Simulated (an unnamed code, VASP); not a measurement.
# Cross-check of Sn2C between VASP and the unnamed code

Aim: how closely do two programs agree when they are given the same cell, functional and k mesh? The cell is generated by rule, not measured, and may not be a known phase. The cell is taken from a series of runs on this material, whose earlier steps may have relaxed, scaled, displaced or heated it; both programs get it as it stands.

Main program and level: unnamed code; plane waves, with VASP 6.6.1 beside it; PBEsol.

The structure was built from a prototype and need not be the compound's stable phase.

### 1. Set-up

It takes space group I4_1/amd (No. 141, tetragonal). The conventional cell has a = 7.101 Å, b = 7.101 Å, c = 10.043 Å, α = 90.00°, β = 90.00°, γ = 90.00°. Nearest to C lie 4 Sn at 2.20 to 2.50 Å. Nearest to Sn lie 2 C at 2.20 to 2.50 Å. Farther neighbours are not listed.

### 2. The unnamed code: single point, PBEsol, pair 1

The unnamed code runs on its default PAW (the set named soft_2) files.

With cell and atoms fixed, the geometry can't cause a difference; cores, projectors, grids and the points listed under the comparison can.

File input.yaml:

```yaml
crystal:
  lattice:
    - [5.0213021337, 5.0213021337, 0.0]
    - [5.0213021337, 0.0, 5.0213021337]
    - [5.0213021337, 0.0, -5.0213021337]
  atoms:
    - { symbol: C, position: [0.1194909177, -0.0597454588, -0.0597454588] }
    - { symbol: C, position: [-0.1194909177, 0.5597454588, 0.5597454588] }
    - { symbol: C, position: [0.6194909177, 0.1902545412, 0.6902545412] }
    - { symbol: C, position: [0.3805090823, 0.8097454588, 0.3097454588] }
    - { symbol: Sn, position: [0.2064232259, 0.1998584981, 0.896788387] }
    - { symbol: Sn, position: [0.2935767741, 0.5501415019, 0.353211613] }
    - { symbol: Sn, position: [0.7064232259, 0.146788387, 0.9498584981] }
    - { symbol: Sn, position: [0.7935767741, 0.603211613, 0.3001415019] }
    - { symbol: Sn, position: [0.2064232259, 0.5937182759, 0.896788387] }
    - { symbol: Sn, position: [0.2935767741, 0.1562817241, 0.353211613] }
    - { symbol: Sn, position: [0.7064232259, 0.146788387, 0.3437182759] }
    - { symbol: Sn, position: [0.7935767741, 0.603211613, 0.9062817241] }
kpoints:
  mp_grid: { grid: [8, 8, 8] }
hamiltonian:
  xc: pbesol
scf:
  occupations: { method: methfessel_paxton, width: 0.2 }
output:
  forces: true
  stress: true
  eigenvalues: true
```

Started as:

```bash
$ dft run input.yaml --threads 8 --pin off --max-ram 14336MiB --backend cpu --events-out ev --progress --plain --runs-dir out
```

Numbers of over 12 decimals in the logs are rounded to 6 here.

The program printed:

```text
Engine: dft, aarch64-unknown-linux-gnu
Pseudopotentials: kind: paw
Pseudopotential: C, paw, valence charge 4, recommended cutoff 420 eV (normal), C.paw
Pseudopotential: Sn, paw, valence charge 14, recommended cutoff 420 eV (normal), Sn.paw
Functional definition: PBEsol
  exchange = pbesol_x
  correlation = pbesol_c
Crystal: 12 atoms, lattice volume = 253.209 Å³
Basis set: ecut = 420 eV, 4957 PW (Γ), exchange–correlation on 96×96×96 points (8 copies of the dense FFT grid, shifted against one another)
Bands: 77, of which v1, the nominal top of the filled ones, is band 64 counted from 1 (63 counted from 0)
Symmetry: 16 space group operations
Space group: I41/amd (ITA 141), of the structure as read, at distance tolerance 6.3e-5 Å
k-points: 59 of 512
Non-local potential: C, projectors of the file, l = 0: 2, l = 1: 2, l = 2: 1
Non-local potential: Sn, projectors of the file, l = 0: 2, l = 1: 2, l = 2: 2, l = 3: 2
PAW form: soft (Blöchl's): semilocal exchange-correlation on the pseudo side does not see the compensation charge
PAW frozen core: C, regenerated for the run's functional, and the local potential with it (the file was generated under x = pbe(κ = 0.804, μ = 0.219515), c = pbe(β = 0.066725))
PAW frozen core: Sn, regenerated for the run's functional, and the local potential with it (the file was generated under x = pbe(κ = 0.804, μ = 0.219515), c = pbe(β = 0.066725))
PAW one-centre angular grid: C, 110 points (default); XC on 64 Gauss nodes
PAW one-centre angular grid: Sn, 590 points (default); XC on 64 Gauss nodes
Initial density: superposition of atomic densities (neutral atoms: chi_scale 0, normalization atom), corrected by the library's trained network
Initial wavefunctions: pseudopotential atomic-orbital guess
Functional: x = pbesol(κ = 0.804, μ = 0.123457), c = pbesol(β = 0.046)
SCF iter   1: F=—  HF=-48568.814929 eV  |F-HF|=—  |Δ(HF+E_count)|=         —  Δρ=1.01e-2  dr2=4.91e-1  ethr=1.77e-3  ⟨swp⟩=6.7  Hψ=17827  notcnv=0
preconditioner: auto → Kerker (q_TF=auto, 2.435 Å⁻¹)  [metal: Δε(μ)=0.020 eV  Ē_g=17.778 eV  σ=0.200 eV  W_gap=0.08  n_scr=58 (ndim 8)  ℏωp=26.4 eV  f_vac=0.000  D(μ)=4.98/eV (n_scr^D=26)]
SCF iter   2: F=—  HF=-48568.743319 eV  |F-HF|=—  |Δ(HF+E_count)|=   7.16e-2  S|Δr|=    0.00e0  Δρ=4.75e-3  dr2=1.30e-1  ethr=3.84e-4  ⟨swp⟩=1.0  Hψ=5251  notcnv=0
SCF iter   3: F=—  HF=-48568.720164 eV  |F-HF|=—  |Δ(HF+E_count)|=   2.32e-2  S|Δr|=    0.00e0  Δρ=7.54e-4  dr2=1.86e-3  ethr=1.02e-4  ⟨swp⟩=2.0  Hψ=5297  notcnv=0
SCF iter   4: F=—  HF=-48568.719911 eV  |F-HF|=—  |Δ(HF+E_count)|=   2.53e-4  S|Δr|=    0.00e0  Δρ=1.98e-4  dr2=3.79e-4  ethr=1.45e-6  ⟨swp⟩=2.0  Hψ=5765  notcnv=0
SCF iter   5: F=—  HF=-48568.719849 eV  |F-HF|=—  |Δ(HF+E_count)|=   6.19e-5  S|Δr|=    0.00e0  Δρ=8.86e-5  dr2=5.11e-5  ethr=2.96e-7  ⟨swp⟩=2.9  Hψ=8308  notcnv=0
SCF iter   6: F=—  HF=-48568.719784 eV  |F-HF|=—  |Δ(HF+E_count)|=   6.50e-5  S|Δr|=    0.00e0  Δρ=3.23e-5  dr2=6.13e-6  ethr=3.99e-8  ⟨swp⟩=2.0  Hψ=5272  notcnv=0
SCF iter   7: F=—  HF=-48568.719784 eV  |F-HF|=—  |Δ(HF+E_count)|=   6.87e-8  S|Δr|=    0.00e0  Δρ=1.10e-5  dr2=5.38e-7  ethr=4.79e-9  ⟨swp⟩=3.0  Hψ=9176  notcnv=0
SCF iter   8: F=-48568.719784 eV  HF=-48568.719784 eV  |F-HF|=5.04e-8  |Δ(HF+E_count)|=   4.30e-8  S|Δr|=    0.00e0  Δρ=3.99e-6  dr2=9.17e-8  ethr=7.81e-11  ⟨swp⟩=11.9  Hψ=21845  notcnv=0
SCF 1 converged in 8 iterations: F = -48568.719784 eV  dr2 = 9.17e-8
  greatest PAW one-centre occupation: 0.992 electrons in one spin orbital (limit 2), on the Sn atom at site 5 (counted from 0), in its partial waves of l = 2
SCF converged after 8 iterations
Stability not checked: this state was not tested for a lower state beside it, because cold or Methfessel-Paxton smearing, or corrected tetrahedra, fill the levels in a way that the test cannot read (fill_not_monotonic; see scf.lower_state_search)
Free energy (F): -48568.719784 eV
Harris-Foulkes:  -48568.719784 eV  (|F-HF|=5.04e-8)
Internal energy: -48568.723592 eV  (E = F + TS)
E sigma→0 (E₀):  -48568.720736 eV
Entropy (-TS):   0.003808 eV (0.317 meV/atom)
Fermi energy:    10.102597 eV
--- Per-component energies (eV) ---
  E_band       = -700.407287
  E_kinetic    = 1831.517588
  E_local      = -8379.427495  (includes V_loc(G=0)·N_el)
  E_nonlocal   = -130.353641
  E_hartree    = 4927.825652
  E_xc         = -3218.593102
  E_vxc        = -1005.145069  (∫ρ·V_xc dr)
  E_paw        = -32906.789929  (= ΣΔE_a)
  E_vpaw       = -2872.638196  (= ΣTr[D̂ρ^β])
  E_aug_tail   = 0.000013  (compensation charges beyond the density's cutoff)
  E_ewald      = -10695.265799
  E_core_change = 2.363120  (= ΣΔE_core)
  E_smearing   = 0.003808  (= −TS)
  E_closure    = 0.000000  (closes the sum)
  Σ components = -48568.719784   (vs F -48568.719784, Δ=0.00e0)
--- Forces (eV/Å), atoms counted from 1 ---
  atom   1  C      0.00000000    -1.68634251     0.00000000
  atom   2  C      0.00000000     1.68634251     0.00000000
  atom   3  C      0.00000000    -1.68634251     0.00000000
  atom   4  C      0.00000000     1.68634251     0.00000000
  atom   5  Sn    -1.55273543     1.62698538    -1.55273543
  atom   6  Sn     1.55273543    -1.62698538     1.55273543
  atom   7  Sn    -1.55273543     1.62698538     1.55273543
  atom   8  Sn     1.55273543    -1.62698538    -1.55273543
  atom   9  Sn     1.55273543     1.62698538     1.55273543
  atom  10  Sn    -1.55273543    -1.62698538    -1.55273543
  atom  11  Sn     1.55273543     1.62698538    -1.55273543
  atom  12  Sn    -1.55273543    -1.62698538     1.55273543
  max |Σ_I F_I| component: 6.66e-16 eV/Å
--- Stress (GPa, compression-positive) ---
        7.609048       0.000000       0.000000
        0.000000      -6.051871       0.000000
        0.000000       0.000000       7.609048
  P = ⅓ Tr σ = 3.0554 GPa (30.554 kbar)
--- Band table (eV; the first three rows and the last of 59) ---
  k-point 0: bands = [... 60 lower, 9.3696, 10.1192, 10.1686, 10.2175, 10.2175, 10.7868, 11.8638, 11.9708, ... 9 higher]
  k-point 1: bands = [... 60 lower, 9.3266, 9.6986, 9.9097, 10.0844, 10.6669, 10.7750, 11.4532, 11.5907, ... 9 higher]
  k-point 2: bands = [... 60 lower, 9.2285, 9.2342, 9.6791, 9.7512, 10.5855, 10.7736, 11.0618, 11.2607, ... 9 higher]
  k-point 58: bands = [... 60 lower, 8.4836, 8.4836, 9.7311, 9.7311, 9.9878, 9.9878, 10.4043, 10.4043, ... 9 higher]
```

The job ended after 7.7 s (8 threads of Arm Neoverse V2, shared host; peak memory 1.6 GiB).

The run ends at a pressure of 3.06 GPa, with forces up to 2.7 eV/Å.

### 3. VASP: single point, PBEsol, pair 1

The same cell, functional, mesh and smearing now go to VASP, with its own data sets.

Lines of VASP's logs that name or quote its potential files are left out.

File INCAR:

```
SYSTEM = Sn2C
PREC = Accurate
ENCUT = 600
EDIFF = 1E-06
NELM = 120
ISMEAR = 1
SIGMA = 0.2
LREAL = .FALSE.
ALGO = Normal
GGA = PS
NBANDS = 79
LORBIT = 11
LWAVE = .FALSE.
LCHARG = .FALSE.
ISIF = 2
LASPH = .TRUE.
GGA_COMPAT = .FALSE.
KPAR = 2
```

File POSCAR:

```
Sn2C
1.0
    5.0213021337      5.0213021337      0.0000000000
    5.0213021337      0.0000000000      5.0213021337
    5.0213021337      0.0000000000     -5.0213021337
C Sn
4 8
Direct
    0.1194909178      0.9402545411      0.9402545411
    0.8805090824      0.5597454588      0.5597454588
    0.6194909178      0.1902545411      0.6902545411
    0.3805090824      0.8097454588      0.3097454588
    0.2064232260      0.1998584981      0.8967883870
    0.2935767742      0.5501415018      0.3532116129
    0.7064232260      0.1467883870      0.9498584981
    0.7935767742      0.6032116129      0.3001415018
    0.2064232260      0.5937182759      0.8967883870
    0.2935767742      0.1562817240      0.3532116129
    0.7064232260      0.1467883870      0.3437182759
    0.7935767742      0.6032116129      0.9062817240
```

File KPOINTS:

```
Automatic mesh
0
Gamma
8 8 8
0 0 0
```

The projector-augmented-wave data sets are C and Sn_d (PBE family, release 64).

Started as:

```bash
$ mpirun -np 2 vasp_std
```

The program printed:

```text
[banner, memory and clock lines left out]
running    2 mpi-ranks, on    1 nodes
 distrk:  each k-point on    1 cores,    2 groups
 distr:  one band on    1 cores,    1 groups

 POSCAR found type information on POSCAR C Sn
 POSCAR found :  2 types and      12 ions
|                                                                             |
|               ----> ADVICE to this user running VASP <----                  |
|                                                                             |
|     You enforced a specific xc type in the INCAR file but a different       |
|     [... a line on the potential file left out ...]
|     I HOPE YOU KNOW WHAT YOU ARE DOING!                                     |
|                                                                             |

 LDA part: xc-table for (Slater+PW92), standard interpolation
 POSCAR, INCAR and KPOINTS ok, starting setup
 FFT: planning ... GRIDC
 FFT: planning ... GRID_SOFT
 FFT: planning ... GRID
 WAVECAR not read
 entering main loop
       N       E                     dE             d eps       ncg     rms          rms(c)
DAV:   1     0.173392309292E+04    0.17339E+04   -0.63079E+04 10164   0.271E+03
DAV:   2     0.295940313903E+03   -0.14380E+04   -0.13946E+04  9322   0.801E+02
DAV:   3    -0.255656312415E+02   -0.32151E+03   -0.30696E+03  9835   0.267E+02
DAV:   4    -0.601711043844E+02   -0.34605E+02   -0.33105E+02 11276   0.843E+01
DAV:   5    -0.617739363744E+02   -0.16028E+01   -0.15758E+01 10908   0.173E+01    0.132E+01
DAV:   6    -0.568774355152E+02    0.48965E+01   -0.21301E+01 12375   0.188E+01    0.735E+00
DAV:   7    -0.564617245769E+02    0.41571E+00   -0.58259E+00 10325   0.793E+00    0.380E+00
DAV:   8    -0.564408228375E+02    0.20902E-01   -0.14687E+00 13261   0.311E+00    0.138E+00
DAV:   9    -0.563975659378E+02    0.43257E-01   -0.16568E-01 11500   0.169E+00    0.427E-01
DAV:  10    -0.563975206821E+02    0.45256E-04   -0.25783E-02 10453   0.736E-01    0.130E-01
DAV:  11    -0.563978945770E+02   -0.37389E-03   -0.35862E-03 14300   0.201E-01    0.976E-02
DAV:  12    -0.563978476870E+02    0.46890E-04   -0.31870E-04 13005   0.548E-02    0.218E-02
DAV:  13    -0.563978440880E+02    0.35990E-05   -0.42957E-05 11165   0.370E-02    0.920E-03
DAV:  14    -0.563978441847E+02   -0.96676E-07   -0.78026E-06  8733   0.104E-02
   1 F= -.56397844E+02 E0= -.56399086E+02  d E =0.372474E-02
```

Parts of OUTCAR (step 3):

```text
ion  position               nearest neighbor table
   1  0.119  0.940  0.940-   5 2.20   9 2.20  11 2.50   7 2.50
   2  0.881  0.560  0.560-  12 2.20   8 2.20   6 2.50  10 2.50
   3  0.619  0.190  0.690-   7 2.20  11 2.20   9 2.50   5 2.50
   4  0.381  0.810  0.310-  10 2.20   6 2.20   8 2.50  12 2.50
   5  0.206  0.200  0.897-   1 2.20   3 2.50   9 2.80   8 2.87  12 2.87  10 3.58  10 3.58   7 3.59
                            11 3.59   7 3.59  11 3.59
   6  0.294  0.550  0.353-   4 2.20   2 2.50  10 2.80   7 2.87  11 2.87   9 3.58   9 3.58  12 3.59
                             8 3.59   8 3.59  12 3.59
   7  0.706  0.147  0.950-   3 2.20   1 2.50  11 2.80  10 2.87   6 2.87  12 3.58  12 3.58   9 3.59
                             5 3.59   5 3.59   9 3.59
   8  0.794  0.603  0.300-   2 2.20   4 2.50  12 2.80   5 2.87   9 2.87  11 3.58  11 3.58  10 3.59
                             6 3.59   6 3.59  10 3.59
   9  0.206  0.594  0.897-   1 2.20   3 2.50   5 2.80   8 2.87  12 2.87   6 3.58   6 3.58   7 3.59
                            11 3.59   7 3.59  11 3.59
  10  0.294  0.156  0.353-   4 2.20   2 2.50   6 2.80   7 2.87  11 2.87   5 3.58   5 3.58   8 3.59
                            12 3.59  12 3.59   8 3.59
  11  0.706  0.147  0.344-   3 2.20   1 2.50   7 2.80   6 2.87  10 2.87   8 3.58   8 3.58   5 3.59
                             9 3.59   5 3.59   9 3.59
  12  0.794  0.603  0.906-   2 2.20   4 2.50   8 2.80   5 2.87   9 2.87   7 3.58   7 3.58   6 3.59
                            10 3.59  10 3.59   6 3.59

  LATTYP: Found a face centered cubic cell.
 ALAT       =    10.0426042674

 Subroutine GETGRP returns: Found 16 space group operations
 (whereof  4 operations were pure point group operations)

The static configuration has the point symmetry C_2v.
 The point group associated with its full space group is D_4h.

 Found     59 irreducible k-points:

   k-points           NKPTS =     59   k-points in BZ     NKDIM =     59   number of bands    NBANDS=     79

   dimension x,y,z NGX =    60 NGY =   60 NGZ =   60
   dimension x,y,z NGXF=   120 NGYF=  120 NGZF=  120

   ENCUT  =  600.0 eV  44.10 Ry    6.64 a.u.  14.18 14.18 14.18*2*pi/ulx,y,z

   NELECT =     128.0000    total number of electrons

 k-points in reciprocal lattice and weights: Automatic mesh
   0.00000000  0.00000000  0.00000000       0.002
   0.12500000  0.00000000  0.00000000       0.004
   0.12500000  0.12500000  0.12500000       0.008
   0.25000000  0.00000000  0.00000000       0.004
   0.25000000  0.25000000  0.25000000       0.008
   0.37500000  0.00000000  0.00000000       0.004
   0.37500000  0.37500000  0.37500000       0.008
   0.50000000  0.00000000  0.00000000       0.002
   0.50000000  0.50000000  0.50000000       0.004
[...]
-0.25000000  0.25000000  0.25000000       0.008
   0.25000000  0.50000000  0.50000000       0.004

 average (electrostatic) potential at core
       1 -48.1509       2 -48.1509       3 -48.1509       4 -48.1509       5 -99.5699
       6 -99.5699       7 -99.5699       8 -99.5699       9 -99.5699      10 -99.5699
      11 -99.5699      12 -99.5699

 E-fermi :   7.4159

 k-point     1 :       0.0000    0.0000    0.0000
  band No.  band energies     occupation
    ...
     58       5.1328      2.00000
     59       5.1328      2.00000
     60       6.6863      2.00000
     61       6.6863      2.00000
     62       7.4377      0.81729
     63       7.4826      0.46891
     64       7.5311      0.18238
     65       7.5311      0.18238
     66       8.1019     -0.00001
     67       9.1811     -0.00000
    ...

 k-point     2 :       0.1250    0.0000    0.0000
  band No.  band energies     occupation
    ...
     60       6.4491      2.00000
     61       6.5817      2.00000
     62       6.5817      2.00000
     63       7.3678      1.39419
     64       7.3678      1.39419
     65       7.8071     -0.01840
     66       8.2282     -0.00000
     67       8.7305     -0.00000
     68       8.8436     -0.00000
     69       8.8436     -0.00000
    ...

 k-point     3 :       0.1250    0.1250    0.1250
  band No.  band energies     occupation
    ...
     59       5.7550      2.00000
     60       6.0885      2.00000
     61       6.5409      2.00000
     62       6.9238      2.00276
     63       7.0696      2.03437
     64       7.7301     -0.04884
     65       7.8180     -0.01546
     66       8.1874     -0.00000
     67       8.7378     -0.00000
     68       8.9192     -0.00000
    ...

  Total       12.0060196     -9.5521298     12.0060196      0.0000000      0.0000000      0.0000000
  in kB       75.9679789    -60.4410139     75.9679789      0.0000000      0.0000000      0.0000000
  external PRESSURE =      30.4983146 kB  Pullay stress =       0.0000000 kB

  energy-cutoff  :      600.00
  volume of cell :      253.21
      direct lattice vectors                 reciprocal lattice vectors
     5.021302134  5.021302134  0.000000000     0.000000000  0.199151529  0.000000000
     5.021302134  0.000000000  5.021302134     0.099575765 -0.099575765  0.099575765
     5.021302134  0.000000000 -5.021302134     0.099575765 -0.099575765 -0.099575765

 POSITION                                       TOTAL-FORCE (eV/Angst)
 -----------------------------------------------------------------------------------
     10.04260      0.60000      0.00000        -0.000000     -1.678426     -0.000000
     10.04260      4.42130      0.00000         0.000000      1.678426     -0.000000
      7.53195      3.11065     -2.51065         0.000000     -1.678426     -0.000000
      7.53195      1.91065      2.51065         0.000000      1.678426     -0.000000
      6.54311      1.03651     -3.49950        -1.553656      1.623696     -1.553656
      6.01015      1.47414      0.98884         1.553656     -1.623696      1.553656
      9.05376      3.54716     -4.03246        -1.553656      1.623696      1.553656
      8.52080      3.98479      1.52181         1.553656     -1.623696     -1.553656
      8.52080      1.03651     -1.52181         1.553656      1.623696      1.553656
      4.03246      1.47414     -0.98884        -1.553656     -1.623696     -1.553656
      6.01015      3.54716     -0.98884         1.553656      1.623696     -1.553656
     11.56441      3.98479     -1.52181        -1.553656     -1.623696      1.553656
 -----------------------------------------------------------------------------------
    total drift:                                0.000000      0.000000      0.000000

  FREE ENERGIE OF THE ION-ELECTRON SYSTEM (eV)
  ---------------------------------------------------
  free  energy   TOTEN  =       -56.3978441847 eV

  energy  without entropy=      -56.4015689202  energy(sigma->0) =      -56.39908576

 total charge
# of ion       s       p       d       tot
------------------------------------------
    1        0.931   1.257   0.000   2.189
    2        0.931   1.257   0.000   2.189
    3        0.931   1.257   0.000   2.189
    4        0.931   1.257   0.000   2.189
    5        1.194   1.101  10.055  12.351
    6        1.194   1.101  10.055  12.351
    7        1.194   1.101  10.055  12.351
    8        1.194   1.101  10.055  12.351
    9        1.194   1.101  10.055  12.351
   10        1.194   1.101  10.055  12.351
   11        1.194   1.101  10.055  12.351
   12        1.194   1.101  10.055  12.351
--------------------------------------------------
tot         13.280  13.841  80.443 107.563

[... 3 further parts left out ...]
```

The run ends at a pressure of 3.05 GPa, with forces up to 2.7 eV/Å.

### 4. Side by side

Known differences besides the potentials themselves: the cutoff is 420 eV in the unnamed code and 600 eV in VASP; the unnamed code makes its cores anew for this functional, VASP keeps those of its PBE data sets. Total energies have different zeros and are not compared.

Both answers:

```csv
quantity,unnamed code,VASP,difference
pressure (GPa),3.06,3.05,+0.01
```

Forces on 10 of the 12 atoms, those with the largest forces and the largest differences (eV/Å; atoms numbered as in POSCAR):

| atom | unnamed code x, y, z | VASP x, y, z |
| --- | --- | --- |
| C1 | 0.000, -1.686, 0.000 | 0.000, -1.678, 0.000 |
| C2 | 0.000, 1.686, 0.000 | 0.000, 1.678, 0.000 |
| C4 | 0.000, 1.686, 0.000 | 0.000, 1.678, 0.000 |
| Sn6 | 1.553, -1.627, 1.553 | 1.554, -1.624, 1.554 |
| Sn7 | -1.553, 1.627, 1.553 | -1.554, 1.624, 1.554 |
| Sn8 | 1.553, -1.627, -1.553 | 1.554, -1.624, -1.554 |
| Sn9 | 1.553, 1.627, 1.553 | 1.554, 1.624, 1.554 |
| Sn10 | -1.553, -1.627, -1.553 | -1.554, -1.624, -1.554 |
| Sn11 | 1.553, 1.627, -1.553 | 1.554, 1.624, -1.554 |
| Sn12 | -1.553, -1.627, 1.553 | -1.554, -1.624, 1.554 |

The forces differ by 3.1 meV/Å r.m.s., which is 0.2 % of the r.m.s. force of 1.404 eV/Å (both taken over all components).

(Part 1 of 2 ends here.)

[Lines on the potential files, build, host, timing and source positions are cut from VASP's logs without a mark.]

[Logs are printed without paths, hosts, clocks, repeated set-up lines and the standing remarks that a program may print on its own settings, such as how far it seeks lower states.]

[Hosts, paths, dates, database ids (printed as entryN), source tags and the programs' standing remarks are cut or masked in the printed files.]

[VASP runs that did not converge can be left out without a line of their own.]
